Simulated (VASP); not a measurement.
These are PBEsol GGA, VASP's PBE PAW potentials (set 64) (plane waves; VASP 6.6.1) values and carry that method's errors.

Gaps are without spin-orbit coupling.

| Property | Value |
|---|---|
| volume per atom | 15.95 Å^3/atom |
| band gap (over mesh and band path) | 3.78 eV |
| smallest direct gap (over mesh and band path) | 3.87 eV |

Question: Which relaxed crystal gives these values?
A. La2O3, P-3m1 (164)
B. GeS2, Fdd2 (43)
C. SiS2, I-42d (122)
D. AlAs, P6_3mc (186)

Answer: A, La2O3, P-3m1 (164)
